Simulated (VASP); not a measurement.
Computed with PBEsol GGA, VASP's PBE PAW potentials (set 64) (plane waves; VASP).

A VASP calculation is set up with these files.

### POSCAR
```
Si
1
    0.0000000000     2.7178176004     2.7178176004
    2.7178176004    -0.0000000000     2.7178176004
    2.7178176004     2.7178176004     0.0000000000
Si
2
Direct
  0.0000000000   0.0000000000   0.0000000000
  0.2500000000   0.2500000000   0.2500000000
```

### KPOINTS
```
kpoints
0
gamma
 11 11 11
0 0 0
```

**INCAR**
```
SYSTEM = Si
PREC = Accurate
ENCUT = 400
EDIFF = 1E-7
NELM = 100
ALGO = Normal
LREAL = .FALSE.
LASPH = .TRUE.
ISMEAR = 0
SIGMA = 0.01
GGA = PS
LWAVE = .FALSE.
LCHARG = .FALSE.
LOPTICS = .TRUE.
NBANDS = 24
NEDOS = 1001
CSHIFT = 0.1
```

POTCAR, in this order: Si (PBE.64 set). Program: vasp_std.

Output of the run:

File OSZICAR:
```
       N       E                     dE             d eps       ncg     rms          rms(c)
DAV:   1     0.650267949839E+01    0.65027E+01   -0.25065E+03  2688   0.209E+02
DAV:   2    -0.113197760731E+02   -0.17822E+02   -0.17251E+02  3496   0.554E+01
DAV:   3    -0.117134904194E+02   -0.39371E+00   -0.39207E+00  3440   0.616E+00
DAV:   4    -0.117147765472E+02   -0.12861E-02   -0.12861E-02  3120   0.435E-01
DAV:   5    -0.117147809840E+02   -0.44368E-05   -0.44367E-05  3456   0.244E-02    0.495E+00
DAV:   6    -0.115621487429E+02    0.15263E+00   -0.50814E-02  3232   0.525E-01    0.296E+00
DAV:   7    -0.114926823346E+02    0.69466E-01   -0.95395E-02  3344   0.752E-01    0.167E-01
DAV:   8    -0.114931383236E+02   -0.45599E-03   -0.35479E-03  3072   0.183E-01    0.902E-02
DAV:   9    -0.114932225116E+02   -0.84188E-04   -0.71135E-05  3376   0.283E-02    0.552E-02
DAV:  10    -0.114932240733E+02   -0.15617E-05   -0.33074E-06  3112   0.600E-03    0.166E-02
DAV:  11    -0.114932254604E+02   -0.13871E-05   -0.20510E-06  3184   0.390E-03    0.385E-03
DAV:  12    -0.114932254181E+02    0.42353E-07   -0.39453E-08  3240   0.716E-04
   1 F= -.11493225E+02 E0= -.11493225E+02  d E =-.756389E-19
 imaginary and real dielectric function
```

**OUTCAR**
```
------------------------ aborting loop because EDIFF is reached ----------------------------------------
  FORCE on cell =-STRESS in cart. coord.  units (eV):
  Direction    XX          YY          ZZ          XY          YZ          ZX
  --------------------------------------------------------------------------------------
  Total       -0.0003109     -0.0003109     -0.0003109      0.0000000      0.0000000      0.0000000
  in kB       -0.0124066     -0.0124066     -0.0124066      0.0000000      0.0000000      0.0000000
  external PRESSURE =      -0.0124066 kB  Pullay stress =       0.0000000 kB
  volume of cell :       40.15
      direct lattice vectors                 reciprocal lattice vectors
     0.000000000  2.717817600  2.717817600    -0.183971139  0.183971139  0.183971139
     2.717817600  0.000000000  2.717817600     0.183971139 -0.183971139  0.183971139
     2.717817600  2.717817600  0.000000000     0.183971139  0.183971139 -0.183971139
 POSITION                                       TOTAL-FORCE (eV/Angst)
 -----------------------------------------------------------------------------------
      0.00000      0.00000      0.00000        -0.000000     -0.000000     -0.000000
      1.35891      1.35891      1.35891         0.000000      0.000000      0.000000
 -----------------------------------------------------------------------------------
    total drift:                                0.000000      0.000000     -0.000000
  FREE ENERGIE OF THE ION-ELECTRON SYSTEM (eV)
  ---------------------------------------------------
  free  energy   TOTEN  =       -11.4932254181 eV

  energy  without entropy=      -11.4932254181  energy(sigma->0) =      -11.49322542

 plasma frequency squared (from intraband transitions) (eV^2)
  --------------------------------------------------------------------------------------
       0.000      -0.000       0.000
      -0.000       0.000       0.000
      -0.000      -0.000       0.000

 plasma frequency squared (from interband transitions, int dw w eps(2)(w)) (eV^2)
  --------------------------------------------------------------------------------------
     247.518       0.000       0.000      -0.000      -0.000       0.000
       0.000       0.000     247.518       0.000       0.000       0.000
      -0.000      -0.000       0.000      -0.000     247.518       0.000
```
(Selected blocks of OUTCAR.)

File OUTCAR:
```
 val. band max:        5.7624656142   @ k =   0.0000   0.0000   0.0000

 cond. band min:       6.2456382625   @ k =   0.4545   0.4545   0.0000


 Fermi energy:         5.8196981944

 k-point     1 :       0.0000    0.0000    0.0000
  band No.  band energies     occupation
      1      -6.2092      2.00000
      2       5.7625      2.00000
      3       5.7625      2.00000
      4       5.7625      2.00000
      5       8.2789      0.00000
      6       8.2789      0.00000
      7       8.2789      0.00000
      8       9.0555      0.00000
      9      13.4514      0.00000
     10      13.4514      0.00000
     11      13.4619      0.00000
     12      16.8518      0.00000
     13      16.8518      0.00000
     14      16.8518      0.00000
     15      20.8316      0.00000
     16      28.7375      0.00000
     17      28.7375      0.00000
     18      28.7375      0.00000
     19      29.9066      0.00000
     20      29.9066      0.00000
     21      31.4220      0.00000
     22      31.4220      0.00000
     23      31.4220      0.00000
     24      34.9262      0.00000

 k-point     2 :       0.0909    0.0000    0.0000
  band No.  band energies     occupation
      1      -6.1008      2.00000
      2       4.7655      2.00000
      3       5.5926      2.00000
      4       5.5926      2.00000
      5       8.2988      0.00000
      6       8.5280      0.00000
      7       8.5280      0.00000
      8       9.8412      0.00000
      9      13.1276      0.00000
     10      13.1276      0.00000
     11      13.9258      0.00000
     12      16.4655      0.00000
     13      17.5315      0.00000
     14      17.5315      0.00000
     15      21.5585      0.00000
     16      27.5946      0.00000
     17      27.5946      0.00000
     18      27.6746      0.00000
     19      29.5464      0.00000
     20      29.5464      0.00000
     21      31.8262      0.00000
     22      31.8262      0.00000
     23      32.3262      0.00000
     24      35.0253      0.00000
...
```

The dielectric response may not be converged in the k-mesh; for small gaps it tends to come out too large.

The compound is Si in the diamond structure. It was relaxed first.
